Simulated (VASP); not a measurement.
Input for VASP

**INCAR**
```
SYSTEM = SnS2
PREC = Accurate
ENCUT = 400
EDIFF = 1E-6
NELM = 100
ALGO = Normal
LREAL = .FALSE.
LASPH = .TRUE.
ISMEAR = 0
SIGMA = 0.05
GGA = PE
LMAXMIX = 4
LWAVE = .FALSE.
LCHARG = .FALSE.
ISIF = 2
IBRION = 2
NSW = 40
EDIFFG = 0.01
```

### POSCAR
```
SnS2
1
    1.8615000000    -3.2242130000     0.0000000000
    1.8615000000     3.2242130000     0.0000000000
    0.0000000000     0.0000000000     6.0180000000
Sn S
1 2
Direct
  0.0244782408   0.0399859011   0.0000000000
  0.3333330000   0.6666670000   0.2500000000
  0.6666670000   0.3333330000   0.7500000000
```

### KPOINTS
```
Automatic mesh
0
Gamma
5 5 3
0 0 0
```

POTCAR, in this order: Sn_d S (PBE.64 set). Program: vasp_std.

Task: Does this input run properly? What does VASP do?

Result: There is a fault: EDIFFG is positive, so the stop tests the energy change and not the forces. The run ends without an error. Against the sound run, the energy per atom (σ→0) hardly moves; the pressure rises by 0.08 GPa.

File standard output:
```
 POSCAR found type information on POSCAR SnS
 POSCAR found :  2 types and       3 ions
 Reading from existing POTCAR
 Reading from existing POTCAR
 LDA part: xc-table for (Slater+PW92), standard interpolation
 POSCAR, INCAR and KPOINTS ok, starting setup
 WAVECAR not read
 entering main loop
       N       E                     dE             d eps       ncg     rms          rms(c)
DAV:   1     0.178214059340E+03    0.17821E+03   -0.11088E+04  1308   0.154E+03
DAV:   2     0.501395252558E+01   -0.17320E+03   -0.17003E+03  1441   0.360E+02
DAV:   3    -0.131067428687E+02   -0.18121E+02   -0.17759E+02  1658   0.114E+02
DAV:   4    -0.136161041942E+02   -0.50936E+00   -0.50894E+00  1688   0.210E+01
DAV:   5    -0.136304972749E+02   -0.14393E-01   -0.14392E-01  2049   0.331E+00    0.800E+00
DAV:   6    -0.131352331770E+02    0.49526E+00   -0.12928E+00  1918   0.124E+01    0.589E+00
DAV:   7    -0.131164079633E+02    0.18825E-01   -0.26709E-01  1676   0.348E+00    0.207E+00
DAV:   8    -0.131167024556E+02   -0.29449E-03   -0.24221E-02  1685   0.157E+00    0.630E-01
DAV:   9    -0.131172318155E+02   -0.52936E-03   -0.26133E-03  1625   0.419E-01    0.142E-01
DAV:  10    -0.131172335524E+02   -0.17368E-05   -0.33317E-04  1948   0.141E-01    0.749E-02
DAV:  11    -0.131172973137E+02   -0.63761E-04   -0.10166E-04  1454   0.653E-02    0.306E-02
DAV:  12    -0.131172956576E+02    0.16561E-05   -0.42608E-06  1748   0.171E-02    0.166E-02
DAV:  13    -0.131172980347E+02   -0.23771E-05   -0.48995E-06  1400   0.164E-02    0.556E-03
DAV:  14    -0.131172980036E+02    0.31137E-07   -0.14706E-07   775   0.285E-03
   1 F= -.13117298E+02 E0= -.13117298E+02  d E =-.131173E+02
 bond charge predicted
       N       E                     dE             d eps       ncg     rms          rms(c)
DAV:   1    -0.131331316837E+02   -0.15834E-01   -0.59215E+00  1418   0.162E+01    0.686E-01
DAV:   2    -0.131523650910E+02   -0.19233E-01   -0.20088E-01  2060   0.384E+00    0.188E-01
DAV:   3    -0.131521514325E+02    0.21366E-03   -0.19108E-03  1648   0.434E-01    0.147E-01
DAV:   4    -0.131521035087E+02    0.47924E-04   -0.55132E-04  1902   0.181E-01    0.706E-02
DAV:   5    -0.131521179301E+02   -0.14421E-04   -0.63469E-05  1576   0.568E-02    0.279E-02
DAV:   6    -0.131521204150E+02   -0.24849E-05   -0.90553E-06  1803   0.317E-02    0.133E-02
DAV:   7    -0.131521197716E+02    0.64334E-06   -0.23354E-06  1073   0.138E-02
   2 F= -.13152120E+02 E0= -.13152120E+02  d E =-.348218E-01
 trial-energy change:   -0.034822  1 .order   -0.034659   -0.041842   -0.027476
 bond charge predicted
       N       E                     dE             d eps       ncg     rms          rms(c)
DAV:   1    -0.131207696694E+02    0.31351E-01   -0.15764E+01  1426   0.271E+01    0.125E+00
DAV:   2    -0.131767195480E+02   -0.55950E-01   -0.58202E-01  2108   0.636E+00    0.328E-01
DAV:   3    -0.131761156668E+02    0.60388E-03   -0.54576E-03  1608   0.752E-01    0.252E-01
DAV:   4    -0.131759963820E+02    0.11928E-03   -0.15491E-03  2031   0.308E-01    0.124E-01
DAV:   5    -0.131760352210E+02   -0.38839E-04   -0.15535E-04  1555   0.878E-02    0.475E-02
DAV:   6    -0.131760427905E+02   -0.75694E-05   -0.28321E-05  1826   0.577E-02    0.198E-02
DAV:   7    -0.131760404662E+02    0.23243E-05   -0.88239E-06  1702   0.271E-02    0.950E-03
DAV:   8    -0.131760405265E+02   -0.60335E-07   -0.82509E-07   860   0.755E-03
   3 F= -.13176041E+02 E0= -.13176041E+02  d E =-.587425E-01
 reached required accuracy - stopping structural energy minimisation
```

**OUTCAR**
```
------------------------ aborting loop because EDIFF is reached ----------------------------------------
  FORCE on cell =-STRESS in cart. coord.  units (eV):
  Direction    XX          YY          ZZ          XY          YZ          ZX
  --------------------------------------------------------------------------------------
  Total       -0.0411363     -0.0392766      0.5850200     -0.0016933     -0.0744932     -0.0752027
  in kB       -0.9123620     -0.8711149     12.9751479     -0.0375561     -1.6521829     -1.6679190
  external PRESSURE =       3.7305570 kB  Pullay stress =       0.0000000 kB
  volume of cell :       72.24
      direct lattice vectors                 reciprocal lattice vectors
     1.861500000 -3.224213000  0.000000000     0.268600591 -0.155076603  0.000000000
     1.861500000  3.224213000  0.000000000     0.268600591  0.155076603  0.000000000
     0.000000000  0.000000000  6.018000000     0.000000000  0.000000000  0.166168162
  FREE ENERGIE OF THE ION-ELECTRON SYSTEM (eV)
  ---------------------------------------------------
  free  energy   TOTEN  =       -13.1760405265 eV

  energy  without entropy=      -13.1760405265  energy(sigma->0) =      -13.17604053

 reached required accuracy - stopping structural energy minimisation
```
(Selected blocks of OUTCAR.)

To mend it, set EDIFFG = -0.01.

The mended run (PBE GGA, plane waves, VASP's PBE PAW potentials (set 64)) converges, and its OSZICAR ends with
```
   9 F= -.13176699E+02 E0= -.13176699E+02  d E =-.243719E-04
```

The compound is SnS2 in the 1T layered structure. In the starting cell atoms are displaced from their ideal sites.
